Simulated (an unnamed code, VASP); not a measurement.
# BiB: VASP beside the unnamed code

Wanted: the spread between two codes on one cell, functional and k mesh. The cell is generated by rule, not measured, and may not be a known phase. The structure shown is the end of the unnamed-code relaxation below.

Method: plane waves, with VASP 6.6.1 beside it; PBE, in the unnamed code.

The structure was built from a prototype and need not be the compound's stable phase.

## (1) Starting point

Symmetry: F-43m, No. 216, cubic system. The conventional cell has a = 5.200 Å, b = 5.200 Å, c = 5.200 Å, α = 90.00°, β = 90.00°, γ = 90.00°. Nearest to B lie 4 Bi at 2.25 Å. Nearest to Bi lie 4 B at 2.25 Å. Farther neighbours are not listed.

## (2) the unnamed code: relaxation, PBE

The unnamed code runs on its default PAW (the set named soft_2) files.

This run makes the geometry at which the two programs are then compared.

input.yaml reads:

```yaml
crystal:
  lattice:
    - [0.0, 2.7613592083, 2.7613592083]
    - [2.7613592083, 0.0, 2.7613592083]
    - [2.7613592083, 2.7613592083, 0.0]
  atoms:
    - { symbol: B, position: [0.0, 0.0, 0.0] }
    - { symbol: Bi, position: [0.25, 0.25, 0.25] }
kpoints:
  mp_grid: { grid: [12, 12, 12] }
hamiltonian:
  xc: pbe
scf:
  occupations: { method: gaussian, width: 0.01 }
output:
  forces: true
  stress: true
  eigenvalues: true
relax:
  adjacent_minimum: "off"
  f_tol: 0.001
  max_steps: 60
  cell: { stress_tol: 0.05, p_target: 20.0 }
```

The run is started by

```sh
> dft run input.yaml --threads 4 --pin off --max-ram 8192MiB --backend cpu --events-out ev --progress --plain --runs-dir out
```

Numbers of over 12 decimals in the logs are rounded to 6 here.

The program printed:

```text
Engine: dft, aarch64-unknown-linux-gnu
Pseudopotentials: kind: paw
Pseudopotential: B, paw, valence charge 3, recommended cutoff 420 eV (normal), B.paw
Pseudopotential: Bi, paw, valence charge 15, recommended cutoff 420 eV (normal), Bi.paw
Functional definition: PBE
  parameter kappa = 0.804
  parameter beta = 0.066725
  exchange = pbe_x(kappa = kappa, mu = beta*pi^2/3)
  correlation = pbe_c(beta = beta)
Crystal: 2 atoms, lattice volume = 42.111 Å³
Basis set: ecut = 420 eV, 869 PW (Γ), exchange–correlation on 54×54×54 points (8 copies of the dense FFT grid, shifted against one another)
Bands: 13, of which v1, the nominal top of the filled ones, is band 9 counted from 1 (8 counted from 0)
Symmetry: 24 space group operations
Space group: F-43m (ITA 216), of the structure as read, at distance tolerance 3.5e-5 Å
k-points: 72 of 1728 (time reversal used)
Non-local potential: B, projectors of the file, l = 0: 2, l = 1: 2, l = 2: 1
Non-local potential: Bi, projectors of the file, l = 0: 2, l = 1: 2, l = 2: 2, l = 3: 2
PAW form: soft (Blöchl's): semilocal exchange-correlation on the pseudo side does not see the compensation charge
PAW one-centre angular grid: B, 110 points (default); XC on 64 Gauss nodes
PAW one-centre angular grid: Bi, 590 points (default); XC on 64 Gauss nodes
Initial density: superposition of atomic densities (neutral atoms: chi_scale 0, normalization atom), corrected by the library's trained network
Initial wavefunctions: pseudopotential atomic-orbital guess
Functional: x = pbe(κ = 0.804, μ = 0.219515), c = pbe(β = 0.066725)
SCF iter   1: F=—  HF=-12550.879335 eV  |F-HF|=—  |Δ(HF+E_count)|=         —  Δρ=2.09e-3  dr2=3.04e-3  ethr=1.77e-3  ⟨swp⟩=6.0  Hψ=5079  notcnv=0
preconditioner: auto → none  [insulator: Δε(μ)=0.156 eV  Ē_g=19.611 eV  σ=0.010 eV  W_gap=1.00  n_scr=14 (ndim 8)  ℏωp=24.3 eV  f_vac=0.009  D(μ)=0.00/eV (n_scr^D=0)  ε∞_Penn≈2.5]
SCF iter   2: F=—  HF=-12550.878479 eV  |F-HF|=—  |Δ(HF+E_count)|=   8.57e-4  Δρ=1.07e-3  dr2=7.95e-4  ethr=1.69e-5  ⟨swp⟩=3.0  Hψ=2692  notcnv=0
SCF iter   3: F=—  HF=-12550.878366 eV  |F-HF|=—  |Δ(HF+E_count)|=   1.13e-4  Δρ=4.37e-4  dr2=8.64e-5  ethr=4.42e-6  ⟨swp⟩=2.5  Hψ=1570  notcnv=0
SCF iter   4: F=—  HF=-12550.878488 eV  |F-HF|=—  |Δ(HF+E_count)|=   1.22e-4  Δρ=1.22e-4  dr2=1.11e-5  ethr=4.80e-7  ⟨swp⟩=2.0  Hψ=1512  notcnv=0
SCF iter   5: F=—  HF=-12550.878485 eV  |F-HF|=—  |Δ(HF+E_count)|=   2.99e-6  Δρ=1.84e-5  dr2=2.09e-7  ethr=6.17e-8  ⟨swp⟩=2.9  Hψ=1597  notcnv=0
SCF iter   6: F=-12550.878485 eV  HF=-12550.878485 eV  |F-HF|=3.41e-8  |Δ(HF+E_count)|=   5.31e-8  Δρ=8.49e-6  dr2=4.49e-8  ethr=5.56e-10  ⟨swp⟩=5.9  Hψ=4478  notcnv=0
SCF 1 converged in 6 iterations: F = -12550.878485 eV  dr2 = 4.49e-8
  greatest PAW one-centre occupation: 0.987 electrons in one spin orbital (limit 2), on the Bi atom at site 1 (counted from 0), in its partial waves of l = 2
relax step   1: F+E_penalty+E_count = -12550.87848509 eV  Δ(F+E_penalty+E_count) = +0.000e0 eV  max|allowed force component| = 3.146e-16 eV/Å  Δτ_max = 0.0000 Å  P = +0.000 GPa  Ω = 42.111 Å³  (6 SCF iters, dr2 threshold 1.00e-7 eV, accepted)
[...]
relax step   2: F+E_penalty+E_count = -12550.63491949 eV  Δ(F+E_penalty+E_count) = +2.436e-1 eV  max|allowed force component| = 6.476e-17 eV/Å  Δτ_max = 0.0000 Å  P = +15.479 GPa  Ω = 36.248 Å³  energy of the carried Pulay correction = +3.082e-3 eV  (6 SCF iters, dr2 threshold 2.00e-7 eV, accepted)
[...]
relax step   3: F+E_penalty+E_count = -12550.47370320 eV  Δ(F+E_penalty+E_count) = +1.612e-1 eV  max|allowed force component| = 1.203e-16 eV/Å  Δτ_max = 0.0000 Å  P = +21.424 GPa  Ω = 34.834 Å³  energy of the carried Pulay correction = +3.896e-3 eV  (5 SCF iters, dr2 threshold 2.00e-7 eV, accepted)
[...]
relax step   4: F+E_penalty+E_count = -12550.51591971 eV  Δ(F+E_penalty+E_count) = -4.222e-2 eV  max|allowed force component| = 4.626e-17 eV/Å  Δτ_max = 0.0000 Å  P = +19.937 GPa  Ω = 35.162 Å³  energy of the carried Pulay correction = +3.705e-3 eV  (4 SCF iters, dr2 threshold 2.00e-7 eV, accepted)
[...]
relax step   5: F+E_penalty+E_count = -12550.51418843 eV  Δ(F+E_penalty+E_count) = +1.731e-3 eV  max|allowed force component| = 1.041e-16 eV/Å  Δτ_max = 0.0000 Å  P = +20.000 GPa  Ω = 35.148 Å³  energy of the carried Pulay correction = +3.713e-3 eV  (3 SCF iters, dr2 threshold 9.79e-9 eV, accepted)
[...]
relax step   6: F+E_penalty+E_count = -12550.51145462 eV  Δ(F+E_penalty+E_count) = +2.734e-3 eV  max|allowed force component| = 9.021e-17 eV/Å  Δτ_max = 0.0000 Å  P = +19.954 GPa  Ω = 35.148 Å³  stress off target by 4.55e-2 GPa  SCF on the basis re-selected at this cell (its energy is not comparable with the rows above)  (6 SCF iters)
basis re-selected at this cell: Δ(F+E_penalty+E_count) = +2.734e-3 eV, ΔP = -0.045 GPa vs the last step (what re-selecting the basis moved, of the pressure what is left beyond the Pulay correction that the steps carried, after the strain that the cell walked since its last selection, with what the two solves' SCF thresholds leave and, on support functions, any second-order correction that the steps lacked; it is no measure of the basis error at this ecutwfc). The dense FFT grid was sized anew with the basis: this SCF ran on 25×25×25 points, the steps before it on 27×27×27, so part of this shift can come from that change (see relax.cell in the input reference). [rest of the remark cut]
SCF converged after 6 iterations
Free energy (F): -12550.511455 eV
Harris-Foulkes:  -12550.511455 eV  (|F-HF|=1.82e-12)
Internal energy: -12550.511455 eV  (E = F + TS)
E sigma→0 (E₀):  -12550.511455 eV
Fermi energy:    13.593744 eV
--- Per-component energies (eV) ---
  E_band       = -49.380500
  E_kinetic    = 355.245738
  E_local      = -1427.584977  (includes V_loc(G=0)·N_el)
  E_nonlocal   = 572.476742
  E_hartree    = 462.122742
  E_xc         = -183.024696
  E_vxc        = -182.389869  (∫ρ·V_xc dr)
  E_paw        = -10744.301062  (= ΣΔE_a)
  E_vpaw       = -291.373191  (= ΣTr[D̂ρ^β])
  E_aug_tail   = -0.000449  (compensation charges beyond the density's cutoff)
  E_ewald      = -1585.445493
  E_smearing   = -0.000000  (= −TS)
  E_closure    = -0.000000  (closes the sum)
  Σ components = -12550.511455   (vs F -12550.511455, Δ=0.00e0)
--- Forces (eV/Å), atoms counted from 1 ---
  atom   1  B      0.00000000     0.00000000    -0.00000000
  atom   2  Bi    -0.00000000    -0.00000000    -0.00000000
  max |Σ_I F_I| component: 9.48e-17 eV/Å
--- Stress (GPa, compression-positive) ---
       19.954492      -0.000000      -0.000000
       -0.000000      19.954492       0.000000
       -0.000000       0.000000      19.954492
  P = ⅓ Tr σ = 19.9545 GPa (199.545 kbar)
--- Band table (eV; the first three rows and the last of 72) ---
  k-point 0: bands = [... 5 lower, -2.2683, 13.2804, 13.2804, 13.2804, 14.7606, 16.3281, 16.3281, 16.3281]
  k-point 1: bands = [... 5 lower, -2.1615, 12.1020, 13.0620, 13.0620, 15.0581, 16.5845, 16.5845, 16.6209]
  k-point 2: bands = [... 5 lower, -1.8440, 10.1666, 12.5907, 12.5907, 14.9343, 17.1157, 17.1157, 17.4596]
  k-point 71: bands = [... 5 lower, 1.6377, 5.0754, 7.7734, 8.2860, 17.1379, 17.1590, 19.0877, 19.6236]
--- Relaxed structure (5 steps of the walk, 5 accepted, 1 SCFs on fresh bases) ---
  F+E_penalty+E_count = -12550.51145462 eV   max|allowed force component| = 9.021e-17 eV/Å   (the final SCF, on the basis selected at the relaxed cell)
  cell:  # Å, volume = 35.1483 Å³
    - [0, 2.599909, 2.599909]
    - [2.599909, 0, 2.599909]
    - [2.599909, 2.599909, 0]
  atoms:
    - { symbol: B, position: [0, 0, 0] }
    - { symbol: Bi, position: [0.25, 0.25, 0.25] }
```

It took 8.2 s on 4 threads of Arm Neoverse V1, shared host; peak memory 0.38 GiB.

## (3) VASP: single point, PBE

The same cell, functional, mesh and smearing now go to VASP, with its own data sets.

Lines of VASP's logs that name or quote its potential files are left out.

INCAR reads:

```
SYSTEM = BiB
PREC = Accurate
ENCUT = 520
EDIFF = 1E-7
ISMEAR = 0
SIGMA = 0.01
LREAL = .FALSE.
LASPH = .TRUE.
NELM = 80
ALGO = Normal
ISIF = 2
LWAVE = .FALSE.
LCHARG = .FALSE.
GGA = PE
NBANDS = 16
```

POSCAR reads:

```
BiB
1.0
    0.0000000000      2.5999087311      2.5999087311
    2.5999087311      0.0000000000      2.5999087311
    2.5999087311      2.5999087311      0.0000000000
B Bi
1 1
Direct
    0.0000000000      0.0000000000      0.0000000000
    0.2500000000      0.2500000000      0.2500000000
```

KPOINTS reads:

```
Automatic mesh
0
G
  12 12 12
  0 0 0
```

The projector-augmented-wave data sets are B and Bi_d (PBE family, release 64).

The run is started by

```sh
> mpirun -np 1 vasp_std > vasp.out
```

The program printed:

```text
[banner, memory and clock lines left out]
POSCAR found type information on POSCAR B Bi
 POSCAR found :  2 types and       2 ions
 LDA part: xc-table for (Slater+PW92), standard interpolation
 POSCAR, INCAR and KPOINTS ok, starting setup
 FFT: planning ... GRIDC
 FFT: planning ... GRID_SOFT
 FFT: planning ... GRID
 WAVECAR not read
 entering main loop
N       E                     dE             d eps       ncg     rms          rms(c)
DAV:   1     0.134040252224E+03    0.13404E+03   -0.10023E+04  2312   0.141E+03
DAV:   2    -0.139844667615E+01   -0.13544E+03   -0.13049E+03  2512   0.357E+02
DAV:   3    -0.952295248139E+01   -0.81245E+01   -0.80917E+01  2896   0.843E+01
DAV:   4    -0.969644080662E+01   -0.17349E+00   -0.17345E+00  2976   0.131E+01
DAV:   5    -0.970206111671E+01   -0.56203E-02   -0.56202E-02  3112   0.214E+00    0.467E+00
DAV:   6    -0.868286976303E+01    0.10192E+01   -0.17987E+00  2928   0.105E+01    0.173E+00
DAV:   7    -0.863651781071E+01    0.46352E-01   -0.29964E-01  2704   0.283E+00    0.846E-01
DAV:   8    -0.863294099822E+01    0.35768E-02   -0.29031E-02  3192   0.180E+00    0.125E-01
DAV:   9    -0.863251473909E+01    0.42626E-03   -0.36724E-03  3080   0.737E-01    0.570E-02
DAV:  10    -0.863260579458E+01   -0.91055E-04   -0.36972E-04  2888   0.160E-01    0.281E-02
DAV:  11    -0.863263350132E+01   -0.27707E-04   -0.73188E-05  2824   0.950E-02    0.717E-03
DAV:  12    -0.863263210157E+01    0.13998E-05   -0.51321E-06  2832   0.208E-02    0.271E-03
DAV:  13    -0.863263234307E+01   -0.24150E-06   -0.81391E-07  2760   0.635E-03    0.616E-04
DAV:  14    -0.863263230870E+01    0.34374E-07   -0.24737E-08  2200   0.121E-03
   1 F= -.86326323E+01 E0= -.86326323E+01  d E =-.230648E-57
```

Hardware: 1 MPI rank of an x86-64 processor (model not recorded), shared host.

Parts of OUTCAR (step 3):

```text
 ion  position               nearest neighbor table
   1  0.000  0.000  0.000-   2 2.25   2 2.25   2 2.25   2 2.25
   2  0.250  0.250  0.250-   1 2.25   1 2.25   1 2.25   1 2.25

----------------------------------------------------------------------------------------

  volume of cell :      35.1483

  direct lattice vectors                    reciprocal lattice vectors
     0.000000000  2.599908731  2.599908731    -0.192314443  0.192314443  0.192314443
     2.599908731  0.000000000  2.599908731     0.192314443 -0.192314443  0.192314443
     2.599908731  2.599908731  0.000000000     0.192314443  0.192314443 -0.192314443

 Following reciprocal coordinates:
            Coordinates               Weight
  0.000000  0.000000  0.000000      1.000000
  0.083333  0.000000  0.000000      8.000000
  0.166667  0.000000  0.000000      8.000000
  0.250000  0.000000  0.000000      8.000000
  0.333333  0.000000  0.000000      8.000000
  0.416667  0.000000  0.000000      8.000000
  0.500000  0.000000  0.000000      4.000000
  0.083333  0.083333  0.000000      6.000000
  0.166667  0.083333  0.000000     24.000000
  0.250000  0.083333  0.000000     24.000000
  0.333333  0.083333  0.000000     24.000000
  0.416667  0.083333  0.000000     24.000000
  0.500000  0.083333  0.000000     24.000000
 -0.416667  0.083333  0.000000     24.000000
 -0.333333  0.083333  0.000000     24.000000
 -0.250000  0.083333  0.000000     24.000000
 -0.166667  0.083333  0.000000     24.000000
 -0.083333  0.083333  0.000000     12.000000
  0.166667  0.166667  0.000000      6.000000
  0.250000  0.166667  0.000000     24.000000
  0.333333  0.166667  0.000000     24.000000
  0.416667  0.166667  0.000000     24.000000
  0.500000  0.166667  0.000000     24.000000
 -0.416667  0.166667  0.000000     24.000000
 [... further k-points ...]
   k-points           NKPTS =     72   k-points in BZ     NKDIM =     72   number of bands    NBANDS=     16
   number of dos      NEDOS =    301   number of ions     NIONS =      2
   total plane-waves  NPLWV =  21952
[...]
8       6.9585      2.00000
      9       7.1105      2.00000
     10      10.9432      0.00000
     11      13.1632      0.00000
     12      14.2187      0.00000
     13      15.4696      0.00000
     14      17.9166      0.00000
     15      19.7906      0.00000
     16      21.0205      0.00000

 k-point    13 :       0.5000    0.0833    0.0000
  band No.  band energies     occupation
      1     -14.2781      2.00000
      2     -14.2408      2.00000
      3     -14.2343      2.00000
      4     -14.1081      2.00000
      5     -14.0995      2.00000
      6      -3.6275      2.00000
      7       0.6321      2.00000
      8       6.6717      2.00000
      9       7.1191      2.00000
     10      10.8786      0.00000
     11      13.2088      0.00000
     12      14.0563      0.00000
     13      15.8261      0.00000
     14      18.2931      0.00000
     15      20.6365      0.00000
     16      21.3088      0.00000

 k-point    14 :      -0.4167    0.0833    0.0000
  band No.  band energies     occupation
      1     -14.2771      2.00000
      2     -14.2411      2.00000
      3     -14.2354      2.00000
      4     -14.1071      2.00000
      5     -14.1036      2.00000
      6      -3.7485      2.00000
      7       0.8289      2.00000
      8       6.5525      2.00000
      9       7.3117      2.00000
     10      10.8884      0.00000
     11      13.3334      0.00000
     12      13.9016      0.00000
     13      15.8083      0.00000
     14      18.2745      0.00000
     15      20.3650      0.00000
     16      21.1214      0.00000

 k-point    15 :      -0.3333    0.0833    0.0000
  band No.  band energies     occupation
      1     -14.2783      2.00000
      2     -14.2418      2.00000
      3     -14.2388      2.00000
      4     -14.1212      2.00000
      5     -14.1076      2.00000
      6      -4.3731      2.00000
      7       1.9699      2.00000
      8       6.6169      2.00000
      9       7.6675      2.00000
     10      10.9712      0.00000
     11      13.5380      0.00000
     12      13.7434      0.00000
     13      15.3513      0.00000
     14      18.0326      0.00000
     15      19.1831      0.00000
     16      20.7776      0.00000

 [... further k-points ...]

------------------------ aborting loop because EDIFF is reached ----------------------------------------

  FORCE on cell =-STRESS in cart. coord.  units (eV):
  Direction    XX          YY          ZZ          XY          YZ          ZX
  --------------------------------------------------------------------------------------
  augment   135.05560   135.05560   135.05560     0.00001     0.00001     0.00001
  -------------------------------------------------------------------------------------
  Total        4.3514757      4.3514757      4.3514757      0.0000000      0.0000000      0.0000000
  in kB      198.3548602    198.3548602    198.3548602      0.0000000      0.0000000      0.0000000
  external PRESSURE =     198.3548602 kB  Pullay stress =       0.0000000 kB

 VOLUME and BASIS-vectors are now :
 -----------------------------------------------------------------------------
  energy-cutoff  :      520.00
  volume of cell :       35.15
      direct lattice vectors                 reciprocal lattice vectors
     0.000000000  2.599908731  2.599908731    -0.192314443  0.192314443  0.192314443
     2.599908731  0.000000000  2.599908731     0.192314443 -0.192314443  0.192314443
     2.599908731  2.599908731  0.000000000     0.192314443  0.192314443 -0.192314443

 POSITION                                       TOTAL-FORCE (eV/Angst)
 -----------------------------------------------------------------------------------
      0.00000      0.00000      0.00000         0.000000      0.000000      0.000000
      1.29995      1.29995      1.29995        -0.000000     -0.000000     -0.000000
 -----------------------------------------------------------------------------------
    total drift:                                0.000000      0.000000      0.000001

  FREE ENERGIE OF THE ION-ELECTRON SYSTEM (eV)
  ---------------------------------------------------
  free  energy   TOTEN  =        -8.6326323087 eV

  energy  without entropy=       -8.6326323087  energy(sigma->0) =       -8.63263231

[... 9 further parts left out ...]
```

The run ends at a pressure of 19.84 GPa.

## (4) Differences

Known differences besides the potentials themselves: the cutoff is 420 eV in the unnamed code and 520 eV in VASP; the unnamed code's pressure holds a Pulay correction, VASP's none. Total energies have different zeros and are not compared.

Both answers:

```csv
quantity,unnamed code,VASP,difference
pressure (GPa),19.95,19.84,+0.12
gap on the k mesh (eV),0.627,0.625,+0.002
```

A gap on the mesh is an upper bound, since the band edges may lie between its points; neither run holds spin-orbit coupling, which can move the band edges of a compound of Bi.

## (5) Outcome

| Item | Value |
| --- | --- |
| difference in gap on the k mesh (single point, PBE) | 0.0017 eV |

What this shows: The difference in gap on the k mesh is 0.0017 eV (single point, PBE), within the 0.08 eV picked in this series as the mark of a large difference. How closely two codes agree says nothing of how well the functional describes the real material.

[Lines on the potential files, build, host, timing and source positions are cut from VASP's logs without a mark.]

[Logs are printed without paths, hosts, clocks, repeated set-up lines and the standing remarks that a program may print on its own settings, such as how far it seeks lower states.]

[Hosts, paths, dates, database ids (printed as entryN), source tags and the programs' standing remarks are cut or masked in the printed files.]

[VASP runs that did not converge can be left out without a line of their own.]
